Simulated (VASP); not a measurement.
# Be3H (P6_3/mmc) in VASP: further runs

Runs on Be3H. Level: r2SCAN. Tasks: single point, relaxation of cell and atoms.

Everything below comes from runs of VASP 6.6.1. Logs are shortened: lines on timing, memory, paths and dates and some standing lists are left out, and cuts for length are marked.

## Step 1: The cell of the first run

The structure is hexagonal, space group P6_3/mmc (No. 194). Conventional cell: a = 2.217 Å, b = 2.217 Å, c = 13.254 Å, α = 90.00°, β = 90.00°, γ = 120.00°. Within 2.9 Å of Be (site symmetry -6m2) lie 12 Be at 2.22 to 2.27 Å. Within 2.6 Å of Be (site symmetry 3m) lie 3 H at 1.93 Å and 9 Be at 2.22 to 2.27 Å. H (site symmetry -3m) has 6 Be at 1.93 Å and 6 H at 2.22 Å within 2.6 Å.

## Step 2: Single point, r2SCAN

The input, POSCAR:

```
Be3H
1.0
    2.2169406325      0.0000000000      0.0000000000
   -1.1084703162      1.9199269064      0.0000000000
    0.0000000000      0.0000000000     13.2542981131
Be H
6 2
Direct
    0.6666666667      0.3333333333      0.2500000000
    0.3333333333      0.6666666667      0.7500000000
    0.6666666667      0.3333333333      0.8913615090
    0.3333333333      0.6666666667      0.3913615090
    0.6666666667      0.3333333333      0.6086384910
    0.3333333333      0.6666666667      0.1086384910
    0.0000000000      0.0000000000      0.5000000000
    0.0000000000      0.0000000000      0.0000000000
```

The input, INCAR.step1:

```
SYSTEM = Be3H
ALGO = Normal
EDIFF = 1E-4
ENCUT = 520
GGA = PE
ISMEAR = -1
LASPH = .True.
LCHARG = .False.
LREAL = .False.
LWAVE = .True.
NBANDS = 17
NELM = 100
PREC = Accurate
SIGMA = 0.05
```

The input, INCAR.step2:

```
SYSTEM = Be3H
ALGO = Normal
EDIFF = 1E-6
ENCUT = 520
ISIF = 2
ISMEAR = -1
ISTART = 1
LASPH = .True.
LCHARG = .False.
LMIXTAU = .True.
LREAL = .False.
LWAVE = .False.
METAGGA = R2SCAN
NBANDS = 17
NELM = 100
PREC = Accurate
SIGMA = 0.05
```

The input, KPOINTS:

```
k-points
0
Gamma
  13 13 3
  0 0 0
```

Potentials or basis: VASP PAW PBE potentials, release 64 (Be, H).

The run is started by

```console
$ cat potpaw_PBE.64/Be/POTCAR potpaw_PBE.64/H/POTCAR > POTCAR
$ cp INCAR.step1 INCAR
$ mpirun -np 1 vasp_std > vasp.out
$ cp INCAR.step2 INCAR
$ mpirun -np 1 vasp_std > vasp.out
```

OUTCAR:

```text
SYSTEM = Be3H
   EDIFF = 1E-6
   ENCUT = 520
   ISIF = 2
   ISMEAR = -1
   ISTART = 1
   LASPH = .True.
   LREAL = .False.
   METAGGA = R2SCAN
   NELM = 100
   PREC = Accurate

 ion  position               nearest neighbor table
   1  0.667  0.333  0.250-   4 2.27   6 2.27   4 2.27   6 2.27   4 2.27   6 2.27
   2  0.333  0.667  0.750-   3 2.27   5 2.27   3 2.27   5 2.27   3 2.27   5 2.27
   3  0.667  0.333  0.891-   2 2.27   2 2.27   2 2.27
   4  0.333  0.667  0.391-   1 2.27   1 2.27   1 2.27
   5  0.667  0.333  0.609-   2 2.27   2 2.27   2 2.27
   6  0.333  0.667  0.109-   1 2.27   1 2.27   1 2.27
   7  0.000  0.000  0.500-
   8  0.000  0.000  0.000-

  LATTYP: Found a hexagonal cell.
 ALAT       =     2.2169406325
 C/A-ratio  =     5.9786436853

  Lattice vectors:

 A1 = (   2.2169406325,   0.0000000000,   0.0000000000)
 A2 = (  -1.1084703162,   1.9199269064,   0.0000000000)
 A3 = (   0.0000000000,   0.0000000000,  13.2542981131)

Analysis of symmetry for initial positions (statically):
=====================================================================
 Subroutine PRICEL returns:
 Original cell was already a primitive cell.

 Routine SETGRP: Setting up the symmetry group for a
 hexagonal supercell.

 Subroutine GETGRP returns: Found 24 space group operations
 (whereof 12 operations were pure point group operations)
 out of a pool of 24 trial point group operations.

The static configuration has the point symmetry D_3d.
 The point group associated with its full space group is D_6h.

Analysis of symmetry for dynamics (positions and initial velocities):
=====================================================================
 Subroutine PRICEL returns:
 Original cell was already a primitive cell.

 Routine SETGRP: Setting up the symmetry group for a
 hexagonal supercell.

 Subroutine GETGRP returns: Found 24 space group operations
 (whereof 12 operations were pure point group operations)
 out of a pool of 24 trial point group operations.

The dynamic configuration has the point symmetry D_3d.
 The point group associated with its full space group is D_6h.

 Subroutine INISYM returns: Found 24 space group operations
 (whereof 12 operations are pure point group operations),
 and found     1 'primitive' translations

----------------------------------------------------------------------------------------

                                     Primitive cell

  volume of cell :      56.4151

  direct lattice vectors                    reciprocal lattice vectors
     2.216940633  0.000000000  0.000000000     0.451072070  0.260426581  0.000000000
    -1.108470316  1.919926906  0.000000000     0.000000000  0.520853162  0.000000000
     0.000000000  0.000000000 13.254298113     0.000000000  0.000000000  0.075447224

  length of vectors
     2.216940633  2.216940632 13.254298113     0.520853162  0.520853162  0.075447224

  position of ions in fractional coordinates (direct lattice)
     0.666666667  0.333333333  0.250000000
     0.333333333  0.666666667  0.750000000
     0.666666667  0.333333333  0.891361509
     0.333333333  0.666666667  0.391361509
     0.666666667  0.333333333  0.608638491
     0.333333333  0.666666667  0.108638491
     0.000000000  0.000000000  0.500000000
     0.000000000  0.000000000  0.000000000

  ion indices of the primitive-cell ions
   primitive index   ion index
                 1           1
                 2           2
                 3           3
                 4           4
                 5           5
                 6           6
                 7           7
                 8           8

----------------------------------------------------------------------------------------

 KPOINTS: k-points

Automatic generation of k-mesh.
 Grid dimensions read from file:
 generate k-points for:   13   13    3

 Generating k-lattice:

  Cartesian coordinates                     Fractional coordinates (reciprocal lattice)
     0.034697852  0.020032814  0.000000000     0.076923077 -0.000000000  0.000000000
     0.000000000  0.040065628  0.000000000     0.000000000  0.076923077  0.000000000
     0.000000000  0.000000000  0.025149075     0.000000000  0.000000000  0.333333333

  Length of vectors
     0.040065628  0.040065628  0.025149075

  Shift w.r.t. Gamma in fractional coordinates (k-lattice)
     0.000000000  0.000000000  0.000000000

 Subroutine IBZKPT returns following result:
 ===========================================

 Found     42 irreducible k-points:

 Following reciprocal coordinates:
            Coordinates               Weight
  0.000000  0.000000  0.000000      1.000000
  0.076923  0.000000  0.000000      6.000000
  0.153846  0.000000  0.000000      6.000000
  0.230769  0.000000  0.000000      6.000000
  0.307692  0.000000  0.000000      6.000000
  0.384615  0.000000  0.000000      6.000000
[... 16 lines left out ...]
  0.076923  0.000000  0.333333     12.000000
  0.153846  0.000000  0.333333     12.000000
 [... further k-points ...]
   k-points           NKPTS =     42   k-points in BZ     NKDIM =     42   number of bands    NBANDS=     17
   number of dos      NEDOS =    301   number of ions     NIONS =      8
   total plane-waves  NPLWV =  25600
   dimension x,y,z NGX =    16 NGY =   16 NGZ =  100
   dimension x,y,z NGXF=    32 NGYF=   32 NGZF=  200
   ions per type =               6   2
   NGX,Y,Z   is equivalent  to a cutoff of  12.00, 12.00, 12.54 a.u.
   NGXF,Y,Z  is equivalent  to a cutoff of  24.00, 24.00, 25.09 a.u.
 SYSTEM =  Be3H
   PREC   = accura    normal or accurate (medium, high low for compatibility)
   ISTART =      1    job   : 0-new  1-cont  2-samecut
   ICHARG =      0    charge: 1-file 2-atom 10-const
   ISPIN  =      1    spin polarized calculation?
   LNONCOLLINEAR =      F non collinear calculations
   LSORBIT =      F    spin-orbit coupling
   LASPH  =      T    aspherical Exc in radial PAW
   ENCUT  =  520.0 eV  38.22 Ry    6.18 a.u.   4.12  4.12 24.64*2*pi/ulx,y,z
   NELM   =    100;   NELMIN=  2; NELMDL=  0     # of ELM steps
   EDIFF  = 0.1E-05   stopping-criterion for ELM
   LREAL  =      F    real-space projection
   EDIFFG = 0.1E-04   stopping-criterion for IOM
   NSW    =      0    number of steps for IOM
   IBRION =     -1    ionic relax: 0-MD 1-quasi-New 2-CG
   NFREE  =      0    steps in history (QN), initial steepest desc. (CG)
   ISIF   =      2    stress and relaxation
   ISYM   =      2    0-nonsym 1-usesym 2-fastsym
   POTIM  = 0.5000    time-step for ionic-motion
   TEBEG  =    0.0;   TEEND  =   0.0 temperature during run
   PSTRESS=    0.0 pullay stress
   NELECT =      14.0000    total number of electrons
   NUPDOWN=      -1.0000    fix difference up-down
   EMIN   =  10.00;   EMAX   =-10.00  energy-range for DOS
   EFERMI =   0.00;   METHOD = LEGACY
   ISMEAR =    -1;   SIGMA  =   0.05  broadening in eV -4-tet -1-fermi 0-gaus
   EFERMI_NEDOS =   21; number of points for ismear=-14 and -15
   IALGO  =     38    algorithm
   IMIX   =      4    mixing-type and parameters
     AMIX     =   0.40;   BMIX     =  1.00
     AMIX_MAG =   1.60;   BMIX_MAG =  1.00
  volume/ion in A,a.u.               =       7.05        47.59
  Fermi-wavevector in a.u.,A,eV,Ry     =   1.028772  1.944097 14.400015  1.058371
  Thomas-Fermi vector in A             =   2.162785
   LORBIT       =      0    0 simple, 1 ext, 2 COOP (PROOUT), +10 PAW based schemes
   METAGGA = R2SCAN    functional components
   LHFCALC =     F    Hartree Fock is set to
   AEXX    =    0.0000 exact exchange contribution
   IVDW    =     0    specifies the selected vdW correction
   LEPSILON=     F    determine dielectric tensor
   LRPA    =     F    only Hartree local field effects (RPA)
 non-spin polarized calculation
  energy-cutoff  :      520.00
  volume of cell :       56.42
 maximum number of plane-waves:      1544
   NGX =  9   NGY =  9   NGZ = 49

 number of electron      13.9999997 magnetization

 Free energy of the ion-electron system (eV)
  ---------------------------------------------------
  ext. energy  EPLUGINS =         0.00000000
  ---------------------------------------------------
  free energy    TOTEN  =       -30.22795154 eV

  energy without entropy =      -30.21357118  energy(sigma->0) =      -30.22076136

 E-fermi :   6.1188     XC(G=0): -11.0358

 val. band max:        6.0677351438   @ k =   0.3846   0.2308   0.0000
 cond. band min:       6.1532791676   @ k =   0.3846   0.1538   0.0000
 fundamental gap:      0.0855440237
 Fermi energy:         6.1187973289

 k-point     1 :       0.0000    0.0000    0.0000
  band No.  band energies     occupation
      1      -6.5116      2.00000
      2      -6.2056      2.00000
      3      -5.1398      2.00000
      4      -3.9399      2.00000
      5      -2.8962      2.00000
      6      -1.0345      2.00000
[... 9 lines left out ...]
     16      25.4138      0.00000
     17      25.5079      0.00000

 k-point     2 :       0.0769    0.0000    0.0000
  band No.  band energies     occupation
      1      -6.3068      2.00000
      2      -5.9945      2.00000
      3      -4.9475      2.00000
      4      -3.7286      2.00000
      5      -2.7023      2.00000
      6      -0.8044      2.00000
[... 9 lines left out ...]
     16      24.3281      0.00000
     17      24.3904      0.00000

 k-point     3 :       0.1538    0.0000    0.0000
  band No.  band energies     occupation
      1      -5.6956      2.00000
      2      -5.3650      2.00000
      3      -4.3714      2.00000
      4      -3.0968      2.00000
      5      -2.1244      2.00000
      6      -0.1163      2.00000
[... 9 lines left out ...]
     16      21.6594      0.00000
     17      22.5331      0.00000

 k-point     4 :       0.2308    0.0000    0.0000
  band No.  band energies     occupation
      1      -4.6885      2.00000
      2      -4.3308      2.00000
      3      -3.4149      2.00000
      4      -2.0540      2.00000
      5      -1.1760      2.00000
      6       1.0206      2.00000
[... 9 lines left out ...]
     16      19.1466      0.00000
     17      20.8667      0.00000

 k-point     5 :       0.3077    0.0000    0.0000
  band No.  band energies     occupation
      1      -3.3115      2.00000
      2      -2.9272      2.00000
      3      -2.0908      2.00000
      4      -0.6321      2.00000
      5       0.1041      2.00000
      6       2.5771      2.00000
[... 9 lines left out ...]
     16      16.6358      0.00000
     17      19.2954      0.00000

 k-point     6 :       0.3846    0.0000    0.0000
  band No.  band energies     occupation
      1      -1.6396      2.00000
      2      -1.2568      2.00000
      3      -0.4452      2.00000
      4       1.0526      2.00000
      5       1.5863      2.00000
      6       4.4360      2.00000
[... 9 lines left out ...]
     16      15.7583      0.00000
     17      18.4803      0.00000
[... 281 lines left out ...]
 k-point    21 :       0.3077    0.3077    0.0000
  band No.  band energies     occupation
      1       2.0833      2.00000
      2       2.3422      2.00000
      3       3.8264      2.00000
      4       4.8651      2.00000
      5       5.3515      2.00000
      6       6.0280      1.72024
[... 9 lines left out ...]
     16      12.8417      0.00000
     17      13.2269      0.00000

 k-point    22 :       0.0000    0.0000    0.3333
  band No.  band energies     occupation
      1      -6.4541      2.00000
      2      -6.3079      2.00000
      3      -4.8979      2.00000
      4      -4.3605      2.00000
      5      -2.3524      2.00000
      6      -1.5001      2.00000
[... 9 lines left out ...]
     16      25.4395      0.00000
     17      25.4815      0.00000

 k-point    23 :       0.0769    0.0000    0.3333
  band No.  band energies     occupation
      1      -6.2485      2.00000
      2      -6.0997      2.00000
      3      -4.7017      2.00000
      4      -4.1575      2.00000
      5      -2.1482      2.00000
      6      -1.2820      2.00000
[... 9 lines left out ...]
     16      24.1164      0.00000
     17      24.3827      0.00000

 k-point    24 :       0.1538    0.0000    0.3333
  band No.  band energies     occupation
      1      -5.6350      2.00000
      2      -5.4786      2.00000
      3      -4.1141      2.00000
      4      -3.5507      2.00000
      5      -1.5391      2.00000
      6      -0.6317      2.00000
[... 9 lines left out ...]
     16      21.6300      0.00000
     17      22.5950      0.00000

 [... further k-points ...]

------------------------ aborting loop because EDIFF is reached ----------------------------------------

  FORCE on cell =-STRESS in cart. coord.  units (eV):
  Direction    XX          YY          ZZ          XY          YZ          ZX
  --------------------------------------------------------------------------------------
  -------------------------------------------------------------------------------------
  Total        0.0881099      0.0881099      0.0941063      0.0000000     -0.0000000      0.0000000
  in kB        2.5023023      2.5023023      2.6725985      0.0000000     -0.0000000      0.0000000
  external PRESSURE =       2.5590677 kB  Pullay stress =       0.0000000 kB

 VOLUME and BASIS-vectors are now :
 -----------------------------------------------------------------------------
  energy-cutoff  :      520.00
  volume of cell :       56.42
      direct lattice vectors                 reciprocal lattice vectors
     2.216940633  0.000000000  0.000000000     0.451072070  0.260426581  0.000000000
    -1.108470316  1.919926906  0.000000000     0.000000000  0.520853162  0.000000000
     0.000000000  0.000000000 13.254298113     0.000000000  0.000000000  0.075447224

 POSITION                                       TOTAL-FORCE (eV/Angst)
 -----------------------------------------------------------------------------------
      1.10847      0.63998      3.31357        -0.000000     -0.000000      0.000000
     -0.00000      1.27995      9.94072        -0.000000      0.000000      0.000000
      1.10847      0.63998     11.81437         0.000000     -0.000000      0.003081
     -0.00000      1.27995      5.18722         0.000000     -0.000000      0.003081
      1.10847      0.63998      8.06708        -0.000000      0.000000     -0.003081
     -0.00000      1.27995      1.43993        -0.000000      0.000000     -0.003081
      0.00000      0.00000      6.62715         0.000000      0.000000      0.000000
      0.00000      0.00000      0.00000         0.000000      0.000000      0.000000
 -----------------------------------------------------------------------------------
    total drift:                                0.000000      0.000000      0.000000

  FREE ENERGIE OF THE ION-ELECTRON SYSTEM (eV)
  ---------------------------------------------------
  free  energy   TOTEN  =       -30.2279515427 eV

  energy  without entropy=      -30.2135711788  energy(sigma->0) =      -30.22076136
```

It took 86 s on 1 thread of AMD EPYC 9R45 (Zen 5), shared host; peak memory 0.15 GiB.

What came out:

| Item | Value |
| --- | --- |
| Free energy | -30.2280 eV |
| Pressure | 0.3 GPa |
| Largest force | 0.003 eV/Å |
| Band gap on the k mesh | zero (bands 7 and 8 overlap by 2.76 eV) |

Forces on the atoms (eV/Å):
```
Be   0.000  0.000  0.000
Be   0.000  0.000  0.000
Be   0.000  0.000  0.003
Be   0.000  0.000  0.003
Be   0.000  0.000 -0.003
Be   0.000  0.000 -0.003
H    0.000  0.000  0.000
H    0.000  0.000  0.000
```

Caveat: the PAW data sets were made with another functional, which shifts forces and pressure a little.

(Part 1 of 2 ends here.)
